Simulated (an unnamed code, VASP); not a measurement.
# Cross-check of W (linear W chain) between VASP and the unnamed code

One calculation is typed for both programs; each brings its own data sets. How far apart do they land? The structure shown is the end of the unnamed-code relaxation below.

Method: plane waves, with VASP 6.6.1 beside it; LDA, in the unnamed code.

### 1. Starting point

The cell holds 1 atom: 1 W. Its edges and angles: a = 7.500 Å, b = 7.500 Å, c = 2.240 Å, α = 90.0°, β = 90.0°, γ = 90.0°. Vacuum lies along a and b. The structure's axis is c.

### 2. The unnamed code: relaxation, LDA

The unnamed code runs on its default PAW (the set named soft_2) files.

This run makes the geometry at which the two programs are then compared.

The input, input.yaml:

```yaml
crystal:
  lattice:
    - [7.5, 0.0, 0.0]
    - [0.0, 7.5, 0.0]
    - [0.0, 0.0, 3.0132]
  atoms:
    - { symbol: W, position: [0.5, 0.5, 0.0], spin: 2.0 }
magnetization:
  spin_polarized: true
kpoints:
  mp_grid: { grid: [1, 1, 27] }
scf:
  occupations: { method: fermi_dirac, width: 0.05 }
hamiltonian:
  xc: lda
relax:
  cell: { fix: [a, b, alpha, beta, gamma] }
  max_steps: 60
```

On the command line:

```bash
$ dft run input.yaml --threads 4 --pin off --max-ram 8192MiB --backend cpu --events-out ev --progress --plain --runs-dir out
```

Numbers of over 12 decimals in the logs are rounded to 6 here.

The log of the run:

```text
Engine: dft, x86_64-unknown-linux-gnu
Pseudopotentials: kind: paw
Pseudopotential: W, paw, valence charge 14, recommended cutoff 420 eV (normal), W.paw
Functional definition: SPW92
  exchange = slater_x
  correlation = pw_c
Crystal: 1 atoms, lattice volume = 169.493 Å³
Basis set: ecut = 420 eV, 3323 PW (Γ)
Bands: 12, of which v1, the nominal top of the filled ones, is band 7 counted from 1 (6 counted from 0)
Symmetry: 16 space group operations
Space group: P4/mmm (ITA 123), of the structure as read, at distance tolerance 5.5e-5 Å
Magnetic group: BNS 123.339 (UNI 999), of the structure as read, at distance tolerance 5.5e-5 Å
k-points: 14 of 27
Non-local potential: W, projectors of the file, l = 0: 3, l = 1: 2, l = 2: 2, l = 3: 1
PAW form: soft (Blöchl's): semilocal exchange-correlation on the pseudo side does not see the compensation charge
PAW frozen core: W, regenerated for the run's functional, and the local potential with it (the file was generated under x = pbe(κ = 0.804, μ = 0.219515), c = pbe(β = 0.066725))
PAW one-centre angular grid: W, 590 points (default); XC on 64 Gauss nodes
Initial density: superposition of atomic densities (neutral atoms: chi_scale 0, normalization atom)
Starting moments: Σ|m| = 2 μB on 1 of 1 site
Initial wavefunctions: pseudopotential atomic-orbital guess
Functional: x = slater, c = lda
iter 1 solved again at ethr=2.86e-3 eV; its pass at ethr=3.10e-3 eV (dr2=4.00e-1 eV) is discarded
SCF iter   1: F=—  HF=-10121.417494 eV  |F-HF|=—  |Δ(HF+E_count)|=         —  Δρ=1.28e-2 (↑5.37e-3 ↓1.28e-2)  dr2=4.08e-1  dr2_m=9.80e-2  M=2.327 μB ∫|m|=2.328 μB  β_m=0.30  ethr=2.86e-3  ⟨swp⟩=1.0  Hψ=2391  notcnv=0
Mixer restart at iter 1: flushing history
preconditioner: auto → LDOS  [metal: Δε(μ)=0.041 eV  Ē_g=3.320 eV  σ=0.050 eV  W_gap=0.20  n_scr=12 (ndim 8)  ℏωp=7.0 eV  f_vac=0.606  D(μ)=5.41/eV (n_scr^D=42)]
spin=Collinear: LDOS preconditioning applied to the charge; magnetization (m = ρ↑ − ρ↓) channel mixes plain (no charge-response kernel on spin).
SCF iter   2: F=—  HF=-10121.405953 eV  |F-HF|=—  |Δ(HF+E_count)|=   1.15e-2  Δρ=9.12e-3 (↑5.26e-3 ↓9.12e-3)  dr2=1.76e-1  dr2_m=6.39e-2  M=2.439 μB ∫|m|=2.439 μB  β_m=0.60  ethr=2.86e-3  ⟨swp⟩=1.1  Hψ=342  notcnv=0
SCF iter   3: F=—  HF=-10121.578473 eV  |F-HF|=—  |Δ(HF+E_count)|=         —  Δρ=1.24e-2 (↑1.24e-2 ↓9.83e-3)  dr2=6.79e-2  dr2_m=1.73e-1  M=3.548 μB ∫|m|=3.548 μB  β_m=0.60  ethr=1.26e-3  ⟨swp⟩=2.1  Hψ=631  notcnv=0
Mixer restart at iter 3: flushing history
SCF iter   4: F=—  HF=-10121.608063 eV  |F-HF|=—  |Δ(HF+E_count)|=   2.96e-2  Δρ=7.16e-3 (↑7.16e-3 ↓5.33e-3)  dr2=2.57e-2  dr2_m=5.68e-2  M=3.778 μB ∫|m|=3.778 μB  β_m=0.80  ethr=4.85e-4  ⟨swp⟩=2.7  Hψ=641  notcnv=0
SCF iter   5: F=—  HF=-10121.653261 eV  |F-HF|=—  |Δ(HF+E_count)|=   4.52e-2  Δρ=1.67e-3 (↑1.01e-3 ↓1.67e-3)  dr2=1.56e-3  dr2_m=2.24e-3  M=4.134 μB ∫|m|=4.134 μB  β_m=0.90  ethr=1.84e-4  ⟨swp⟩=2.8  Hψ=740  notcnv=0
SCF iter   6: F=—  HF=-10121.656048 eV  |F-HF|=—  |Δ(HF+E_count)|=   2.79e-3  Δρ=1.02e-3 (↑1.02e-3 ↓1.02e-3)  dr2=1.64e-4  dr2_m=1.57e-3  M=4.245 μB ∫|m|=4.245 μB  β_m=0.95  ethr=1.12e-5  ⟨swp⟩=2.2  Hψ=634  notcnv=0
SCF iter   7: F=—  HF=-10121.656334 eV  |F-HF|=—  |Δ(HF+E_count)|=   2.87e-4  Δρ=3.01e-4 (↑3.01e-4 ↓1.86e-4)  dr2=6.10e-5  dr2_m=6.63e-5  M=4.319 μB ∫|m|=4.319 μB  β_m=0.97  ethr=1.17e-6  ⟨swp⟩=2.4  Hψ=561  notcnv=0  defer=2
SCF iter   8: F=—  HF=-10121.656446 eV  |F-HF|=—  |Δ(HF+E_count)|=   1.12e-4  Δρ=9.81e-5 (↑9.81e-5 ↓7.55e-5)  dr2=1.04e-5  dr2_m=9.26e-6  M=4.312 μB ∫|m|=4.312 μB  β_m=0.95  ethr=4.36e-7  ⟨swp⟩=2.3  Hψ=518  notcnv=0  defer=2
SCF iter   9: F=—  HF=-10121.656447 eV  |F-HF|=—  |Δ(HF+E_count)|=   6.63e-7  Δρ=1.41e-5 (↑1.41e-5 ↓1.40e-5)  dr2=2.91e-7  dr2_m=1.85e-7  M=4.314 μB ∫|m|=4.314 μB  β_m=0.97  ethr=7.43e-8  ⟨swp⟩=1.9  Hψ=465  notcnv=0  defer=2
SCF iter  10: F=—  HF=-10121.656448 eV  |F-HF|=—  |Δ(HF+E_count)|=   6.22e-7  Δρ=5.28e-6 (↑5.28e-6 ↓4.99e-6)  dr2=4.38e-8  dr2_m=2.97e-8  M=4.314 μB ∫|m|=4.314 μB  β_m=0.99  ethr=2.08e-9  ⟨swp⟩=2.4  Hψ=469  notcnv=0  defer=2
SCF iter  11: F=-10121.656448 eV  HF=-10121.656448 eV  |F-HF|=6.04e-10  |Δ(HF+E_count)|=  9.02e-10  Δρ=7.07e-7 (↑3.79e-7 ↓7.07e-7)  dr2=7.38e-10  dr2_m=1.75e-10  M=4.314 μB ∫|m|=4.314 μB  ethr=3.13e-10  ⟨swp⟩=2.0  Hψ=1108  notcnv=0
SCF 1 converged in 11 iterations: F = -10121.656448 eV  dr2 = 7.38e-10
  greatest PAW one-centre occupation: 1.000 electrons in one spin orbital (limit 2), on the W atom at site 0 (counted from 0), in its partial waves of l = 0
relax step   1: F+E_penalty+E_count = -10121.65644759 eV  Δ(F+E_penalty+E_count) = +0.000e0 eV  max|allowed force component| = 0.000e0 eV/Å  Δτ_max = 0.0000 Å  P = -1.689 GPa  Ω = 169.493 Å³  fix = [a, b, alpha, beta, gamma]  reactions: a -0.166, b -0.166 GPa  (11 SCF iters, dr2 threshold 1.00e-7 eV, accepted)
[...]
relax step   8: F+E_penalty+E_count = -10123.62791007 eV  Δ(F+E_penalty+E_count) = -4.926e-4 eV  max|allowed force component| = 0.000e0 eV/Å  Δτ_max = 0.0000 Å  P = -0.184 GPa  Ω = 126.077 Å³  energy of the carried Pulay correction = +7.587e-4 eV  fix = [a, b, alpha, beta, gamma]  reactions: a -0.241, b -0.241 GPa  (6 SCF iters, dr2 threshold 1.00e-7 eV, accepted)
[...]
relax step   9: F+E_penalty+E_count = -10123.62792713 eV  Δ(F+E_penalty+E_count) = -1.706e-5 eV  max|allowed force component| = 0.000e0 eV/Å  Δτ_max = 0.0000 Å  P = -0.162 GPa  Ω = 126.010 Å³  energy of the carried Pulay correction = +7.600e-4 eV  fix = [a, b, alpha, beta, gamma]  reactions: a -0.241, b -0.241 GPa  (6 SCF iters, dr2 threshold 1.28e-8 eV, accepted)
[...]
relax step  10: F+E_penalty+E_count = -10123.62759042 eV  Δ(F+E_penalty+E_count) = +3.367e-4 eV  max|allowed force component| = 0.000e0 eV/Å  Δτ_max = 0.0000 Å  P = -0.162 GPa  Ω = 126.010 Å³  fix = [a, b, alpha, beta, gamma]  reactions: a -0.240, b -0.240 GPa  stress off target by 4.06e-3 GPa on what of the cell is left free  SCF on the basis re-selected at this cell (its energy is not comparable with the rows above)  (6 SCF iters)
basis re-selected at this cell: Δ(F+E_penalty+E_count) = +3.367e-4 eV, ΔP = -0.000 GPa vs the last step (what re-selecting the basis moved, of the pressure what is left beyond the Pulay correction that the steps carried, after the strain that the cell walked since its last selection, with what the two solves' SCF thresholds leave and, on support functions, any second-order correction that the steps lacked; it is no measure of the basis error at this ecutwfc). The dense FFT grid was sized anew with the basis: this SCF ran on 54×54×15 points, the steps before it on 54×54×24, so part of this shift can come from that change (see relax.cell in the input reference). [rest of the remark cut]
SCF converged after 6 iterations
Magnetization: 0.0000 μB (7.0000 up, 7.0000 down)
Absolute magnetization: 0.0000 μB (∫|ρ↑−ρ↓|, with the PAW one-centre terms)
Spin contamination: 0.0000 ħ² per cell (⟨S²⟩ above its minimum at these occupations)
Per-site moments (μB) at R_I (Å): [(1.2914516063935228e-9, 0.924074)]
Free energy (F): -10123.627590 eV
Harris-Foulkes:  -10123.627590 eV  (|F-HF|=1.82e-12)
Internal energy: -10123.609708 eV  (E = F + TS)
E sigma→0 (E₀):  -10123.618649 eV
Entropy (-TS):   -0.017882 eV (-17.882 meV/atom)
Fermi energy:    -1.548130 eV
--- Per-component energies (eV) ---
  E_band       = -407.445637
  E_kinetic    = 447.440477
  E_local      = -2973.159788  (includes V_loc(G=0)·N_el)
  E_nonlocal   = 12.793619
  E_hartree    = 1234.471787
  E_xc         = -259.495485
  E_vxc        = -231.820308  (∫ρ·V_xc dr)
  E_paw        = -8311.143830  (= ΣΔE_a)
  E_vpaw       = -131.643044  (= ΣTr[D̂ρ^β])
  E_aug_tail   = -0.000068  (compensation charges beyond the density's cutoff)
  E_ewald      = -274.799573
  E_core_change = 0.283153  (= ΣΔE_core)
  E_smearing   = -0.017882  (= −TS)
  E_closure    = 0.000000  (closes the sum)
  Σ components = -10123.627590   (vs F -10123.627590, Δ=0.00e0)
--- Forces (eV/Å), atoms counted from 1 ---
  atom   1  W      0.00000000    -0.00000000    -0.00000000
  max |Σ_I F_I| component: 3.79e-29 eV/Å
--- Stress (GPa, compression-positive) ---
       -0.240388       0.000000       0.000000
        0.000000      -0.240388      -0.000000
        0.000000      -0.000000      -0.004056
  P = ⅓ Tr σ = -0.1616 GPa (-1.616 kbar)
--- Relaxed structure (9 steps of the walk, 9 accepted, 1 SCFs on fresh bases) ---
  F+E_penalty+E_count = -10123.62759042 eV   max|allowed force component| = 0.000e0 eV/Å   (the final SCF, on the basis selected at the relaxed cell)
  cell:  # Å, volume = 126.0102 Å³
    - [7.5, 0.0, 0.0]
    - [0.0, 7.5, 0.0]
    - [0.0, 0.0, 2.240180]
  atoms:
    - { symbol: W, position: [0.5, 0.5, 0.0] }
```

The job ended after 30 s (4 threads of AMD EPYC 7571, shared host; peak memory 0.47 GiB).

### 3. VASP: single point, LDA

The same cell, functional (in two slightly different forms), mesh and smearing now go to VASP, with its own data sets.

Lines of VASP's logs that name or quote its potential files are left out.

The input, INCAR:

```
SYSTEM = W
PREC = Accurate
ENCUT = 600
EDIFF = 1E-06
NELM = 200
ISMEAR = -1
SIGMA = 0.05
LREAL = .FALSE.
ALGO = Normal
GGA = PW92
NBANDS = 9
ISPIN = 2
MAGMOM = 0
LASPH = .TRUE.
LMAXMIX = 4
LORBIT = 11
LWAVE = .FALSE.
LCHARG = .FALSE.
ISIF = 2
GGA_COMPAT = .FALSE.
```

The input, POSCAR:

```
W
1.0
    7.5000000000      0.0000000000      0.0000000000
    0.0000000000      7.5000000000      0.0000000000
    0.0000000000      0.0000000000      2.2401804454
W
1
Direct
    0.5000000000      0.5000000000      0.0000000000
```

The input, KPOINTS:

```
Automatic mesh
0
Gamma
1 1 27
0 0 0
```

Potentials, in the order of the species: W (LDA family, release 64).

On the command line:

```bash
$ mpirun -np 1 vasp_std
```

The log of the run:

```text
[banner, memory and clock lines left out]
running    1 mpi-ranks, on    1 nodes
 distrk:  each k-point on    1 cores,    1 groups
 distr:  one band on    1 cores,    1 groups

 POSCAR found type information on POSCAR W
 POSCAR found :  1 types and       1 ions
|                                                                             |
|               ----> ADVICE to this user running VASP <----                  |
|                                                                             |
|     You enforced a specific xc type in the INCAR file but a different       |
|     [... a line on the potential file left out ...]
|     I HOPE YOU KNOW WHAT YOU ARE DOING!                                     |
|                                                                             |

 LDA part: xc-table for (Slater(with rela. corr.)+PW92), standard interpolation
 POSCAR, INCAR and KPOINTS ok, starting setup
 FFT: planning ... GRIDC
 FFT: planning ... GRID_SOFT
 FFT: planning ... GRID
 WAVECAR not read
 entering main loop
       N       E                     dE             d eps       ncg     rms          rms(c)
DAV:   1     0.217058019653E+02    0.21706E+02   -0.19811E+03   504   0.490E+02
DAV:   2    -0.658202726937E+01   -0.28288E+02   -0.24680E+02   855   0.628E+01
DAV:   3    -0.855817407713E+01   -0.19761E+01   -0.18482E+01   560   0.261E+01
DAV:   4    -0.858457766375E+01   -0.26404E-01   -0.26265E-01   714   0.278E+00
DAV:   5    -0.858483510585E+01   -0.25744E-03   -0.25728E-03   650   0.191E-01    0.104E+01
DAV:   6    -0.823639255138E+01    0.34844E+00   -0.12260E-01   536   0.212E+00    0.603E+00
DAV:   7    -0.815004901054E+01    0.86344E-01   -0.66918E-01   551   0.293E+00    0.976E-01
DAV:   8    -0.814605427167E+01    0.39947E-02   -0.34157E-03   619   0.375E-01    0.929E-01
DAV:   9    -0.811789874824E+01    0.28156E-01   -0.15215E-02   539   0.709E-01    0.568E-01
DAV:  10    -0.811290484654E+01    0.49939E-02   -0.10195E-02   635   0.443E-01    0.125E-01
DAV:  11    -0.811284453180E+01    0.60315E-04   -0.42849E-04   542   0.126E-01    0.160E-01
DAV:  12    -0.811287271372E+01   -0.28182E-04   -0.17799E-04   517   0.599E-02    0.110E-01
DAV:  13    -0.811292543632E+01   -0.52723E-04   -0.14869E-04   510   0.634E-02    0.464E-02
DAV:  14    -0.811296323203E+01   -0.37796E-04   -0.47664E-05   566   0.386E-02    0.283E-02
DAV:  15    -0.811301650243E+01   -0.53270E-04   -0.10770E-04   584   0.587E-02    0.393E-02
DAV:  16    -0.811300435520E+01    0.12147E-04   -0.58339E-06   516   0.173E-02    0.278E-02
DAV:  17    -0.811299404811E+01    0.10307E-04   -0.37042E-05   508   0.314E-02    0.931E-03
DAV:  18    -0.811299645231E+01   -0.24042E-05   -0.14346E-06   516   0.645E-03    0.668E-03
DAV:  19    -0.811299637241E+01    0.79897E-07   -0.47391E-08   360   0.107E-03
   1 F= -.81129964E+01 E0= -.81024841E+01  d E =-.210245E-01  mag=     0.0000
```

From OUTCAR (step 3):

```text
ion  position               nearest neighbor table
   1  0.500  0.500  0.000-

  LATTYP: Found a simple tetragonal cell.
 ALAT       =     7.5000000000
 C/A-ratio  =     0.2986907261

 Subroutine GETGRP returns: Found 16 space group operations
 (whereof 16 operations were pure point group operations)

The static configuration has the point symmetry D_4h.

 Found     14 irreducible k-points:

   k-points           NKPTS =     14   k-points in BZ     NKDIM =     14   number of bands    NBANDS=      9

   dimension x,y,z NGX =    60 NGY =   60 NGZ =   18
   dimension x,y,z NGXF=   120 NGYF=  120 NGZF=   36

   ENCUT  =  600.0 eV  44.10 Ry    6.64 a.u.  14.98 14.98  4.47*2*pi/ulx,y,z

   NELECT =       6.0000    total number of electrons

 k-points in reciprocal lattice and weights: Automatic mesh
   0.00000000  0.00000000  0.00000000       0.037
   0.00000000  0.00000000  0.03703704       0.074
   0.00000000  0.00000000  0.07407407       0.074
   0.00000000  0.00000000  0.11111111       0.074
   0.00000000  0.00000000  0.14814815       0.074
   0.00000000  0.00000000  0.18518519       0.074
   0.00000000  0.00000000  0.22222222       0.074
   0.00000000  0.00000000  0.25925926       0.074
   0.00000000  0.00000000  0.29629630       0.074
[...]
0.00000000  0.00000000  0.44444444       0.074
   0.00000000  0.00000000  0.48148148       0.074

 average (electrostatic) potential at core
       1 -48.9306

 E-fermi :  -3.3723

 spin component 1
 k-point     1 :       0.0000    0.0000    0.0000
  band No.  band energies     occupation
      1      -8.6989      1.00000
      2      -5.6528      1.00000
      3      -4.1399      1.00000
      4      -4.1147      1.00000
      5      -1.2071      0.00000
      6      -1.2071      0.00000
      7       1.0534      0.00000
      8       2.2967      0.00000
      9       2.9131      0.00000

 k-point     2 :       0.0000    0.0000    0.0370
  band No.  band energies     occupation
      1      -8.5382      1.00000
      2      -5.6130      1.00000
      3      -4.1121      1.00000
      4      -4.0871      1.00000
      5      -1.2395      0.00000
      6      -1.2395      0.00000
      7       1.0936      0.00000
      8       2.3347      0.00000
      9       2.7257      0.00000

 k-point     3 :       0.0000    0.0000    0.0741
  band No.  band energies     occupation
      1      -8.0635      1.00000
      2      -5.4926      1.00000
      3      -4.0291      1.00000
      4      -4.0048      1.00000
      5      -1.3599      0.00000
      6      -1.3599      0.00000
      7       1.2141      0.00000
      8       2.3285      0.00000
      9       2.3299      0.00000

 k-point     4 :       0.0000    0.0000    0.1111
  band No.  band energies     occupation
      1      -7.2983      1.00000
      2      -5.2874      1.00000
      3      -3.8929      0.99997
      4      -3.8697      0.99995
      5      -1.6287      0.00000
      6      -1.6287      0.00000
      7       1.4148      0.00000
      8       1.9589      0.00000
      9       1.9589      0.00000

 k-point     5 :       0.0000    0.0000    0.1481
  band No.  band energies     occupation
      1      -6.2940      1.00000
      2      -4.9783      1.00000
      3      -3.7069      0.99876
      4      -3.6852      0.99809
      5      -2.0957      0.00000
      6      -2.0957      0.00000
      7       1.6959      0.00000
      8       1.7744      0.00000
      9       1.7744      0.00000

 k-point     6 :       0.0000    0.0000    0.1852
  band No.  band energies     occupation
      1      -5.2220      1.00000
      2      -4.4383      1.00000
      3      -3.4761      0.88845
      4      -3.4563      0.84274
      5      -2.7352      0.00000
      6      -2.7352      0.00000
      7       1.8190      0.00000
      8       1.8190      0.00000
      9       2.0574      0.00000

  Total       -0.2039233     -0.2039233     -2.5479008      0.0000000      0.0000000     -0.0000000
  in kB       -2.5928176     -2.5928176    -32.3957151      0.0000000      0.0000000     -0.0000000
  external PRESSURE =     -12.5271167 kB  Pullay stress =       0.0000000 kB

  energy-cutoff  :      600.00
  volume of cell :      126.01
      direct lattice vectors                 reciprocal lattice vectors
     7.500000000  0.000000000  0.000000000     0.133333333  0.000000000  0.000000000
     0.000000000  7.500000000  0.000000000     0.000000000  0.133333333  0.000000000
     0.000000000  0.000000000  2.240180445     0.000000000  0.000000000  0.446392612

 POSITION                                       TOTAL-FORCE (eV/Angst)
 -----------------------------------------------------------------------------------
      3.75000      3.75000      0.00000         0.000000      0.000000      0.000000
 -----------------------------------------------------------------------------------
    total drift:                                0.000000      0.000000     -0.000000

  FREE ENERGIE OF THE ION-ELECTRON SYSTEM (eV)
  ---------------------------------------------------
  free  energy   TOTEN  =        -8.1129963724 eV

  energy  without entropy=       -8.0919718695  energy(sigma->0) =       -8.10248412

 total charge
# of ion       s       p       d       tot
------------------------------------------
    1        0.716   0.216   4.349   5.280

 magnetization (x)
# of ion       s       p       d       tot
------------------------------------------
    1        0.000   0.000   0.000   0.000

[... 5 further parts left out ...]
```

### 4. Side by side

Known differences besides the potentials themselves: the data sets hold 14 valence electrons in the unnamed code (on its default PAW (the set named soft_2) files) and 6 in VASP; the cutoff is 420 eV in the unnamed code and 600 eV in VASP; VASP's log shows a relativistic correction to its local exchange, the unnamed code's none; the unnamed code's pressure holds a Pulay correction, VASP's none. Total energies have different zeros and are not compared.

The two programs side by side:

| quantity | unnamed code | VASP | difference |
| --- | --- | --- | --- |
| pressure (GPa) | -0.16 | -1.25 | +1.09 |

### 5. Further runs

Further runs change the set-up of one program: the unnamed code's method, potentials or start, or VASP's data sets, cutoff or form of LDA. The table gives that difference for each run.

| run | pressure (GPa) |
| --- | --- |
| as above | 1.1 |
| VASP with the data sets W_sv and a cutoff of 500 eV | -0.42 |

### 6. Outcome

| Quantity | Value |
| --- | --- |
| difference in pressure (single point, LDA) | 1.1 GPa |

The difference in pressure is 1.1 GPa (single point, LDA), beyond the 1 GPa picked in this series as the mark of a large difference. The data sets hold unlike numbers of valence electrons (14 in the unnamed code and 6 in VASP), so part of the differences may come from the potentials. Single point, LDA, VASP with the data sets W_sv and a cutoff of 500 eV: the difference in pressure goes from 1.1 to -0.42 GPa. Such differences can come from data sets, numerical settings and the points named under the comparisons, not from the functional's error against experiment.

[Lines on the potential files, build, host, timing and source positions are cut from VASP's logs without a mark.]

[Logs are printed without paths, hosts, clocks, repeated set-up lines and the standing remarks that a program may print on its own settings, such as how far it seeks lower states.]

[Hosts, paths, dates, database ids (printed as entryN), source tags and the programs' standing remarks are cut or masked in the printed files.]

[VASP runs that did not converge can be left out without a line of their own.]
